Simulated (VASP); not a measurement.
A convergence study with VASP on MgB2 (AlB2 type): a few settings are varied, all else stays as given below, so the limit is that of these other settings. The cell's lengths are 1 % over those of the tabulated start and one atom is moved, so it is off equilibrium.

```
CELL_PARAMETERS angstrom
      1.56045    -2.70278     0.00000
      1.56045     2.70278     0.00000
      0.00000     0.00000     3.55520
ATOMIC_POSITIONS crystal
  Mg 0.00000 0.00000 0.00000
  B  0.33333 0.66667 0.50000
  B  0.68608 0.35275 0.50000
```

Computed with PBE GGA, VASP's PBE PAW potentials (set 64) (plane waves; VASP). The last row used: ADDGRID = .TRUE., 600 eV cut-off, 13×13×10 Γ-centred mesh, first-order Methfessel-Paxton smearing of 0.10 eV, potentials Mg B.

| setting | E (eV/atom) | pressure (GPa) | largest force (eV/Å) | plane waves |
|---|---|---|---|---|
| ADDGRID = unset, ENCUT = 300, PREC = Low | -5.0870 | -7.05 | 0.330 | 376 |
| ADDGRID = unset, ENCUT = 300, PREC = Normal | -5.0871 | -7.05 | 0.330 | 376 |
| ADDGRID = .TRUE., ENCUT = 300, PREC = Normal | -5.0871 | -7.05 | 0.330 | 376 |
| ADDGRID = unset, ENCUT = 300, PREC = Accurate | -5.0870 | -7.06 | 0.330 | 376 |
| ADDGRID = .TRUE., ENCUT = 300, PREC = Accurate | -5.0870 | -7.06 | 0.330 | 376 |
| ADDGRID = unset, ENCUT = 400, PREC = Low | -5.0957 | -5.61 | 0.341 | 556 |
| ADDGRID = unset, ENCUT = 400, PREC = Normal | -5.0958 | -5.61 | 0.341 | 556 |
| ADDGRID = .TRUE., ENCUT = 400, PREC = Normal | -5.0958 | -5.61 | 0.341 | 556 |
| ADDGRID = unset, ENCUT = 400, PREC = Accurate | -5.0958 | -5.61 | 0.341 | 556 |
| ADDGRID = .TRUE., ENCUT = 400, PREC = Accurate | -5.0958 | -5.61 | 0.341 | 556 |
| ADDGRID = unset, ENCUT = 500, PREC = Low | -5.0957 | -5.63 | 0.341 | 781 |
| ADDGRID = unset, ENCUT = 500, PREC = Normal | -5.0959 | -5.62 | 0.341 | 781 |
| ADDGRID = .TRUE., ENCUT = 500, PREC = Normal | -5.0959 | -5.62 | 0.341 | 781 |
| ADDGRID = unset, ENCUT = 500, PREC = Accurate | -5.0959 | -5.62 | 0.341 | 781 |
| ADDGRID = .TRUE., ENCUT = 500, PREC = Accurate | -5.0959 | -5.62 | 0.341 | 781 |
| ADDGRID = unset, ENCUT = 600, PREC = Low | -5.0965 | -5.65 | 0.340 | 1017 |
| ADDGRID = unset, ENCUT = 600, PREC = Normal | -5.0966 | -5.65 | 0.340 | 1017 |
| ADDGRID = .TRUE., ENCUT = 600, PREC = Normal | -5.0966 | -5.65 | 0.340 | 1017 |
| ADDGRID = unset, ENCUT = 600, PREC = Accurate | -5.0966 | -5.65 | 0.340 | 1017 |
| ADDGRID = .TRUE., ENCUT = 600, PREC = Accurate | -5.0966 | -5.65 | 0.340 | 1017 |

Left out are rungs that failed or repeat a setting and relaxations that didn't move; long series are thinned to 24 rows.

The compound is MgB2 in the AlB2 type structure. The cell was not relaxed at this level, it is distorted from the ideal structure.
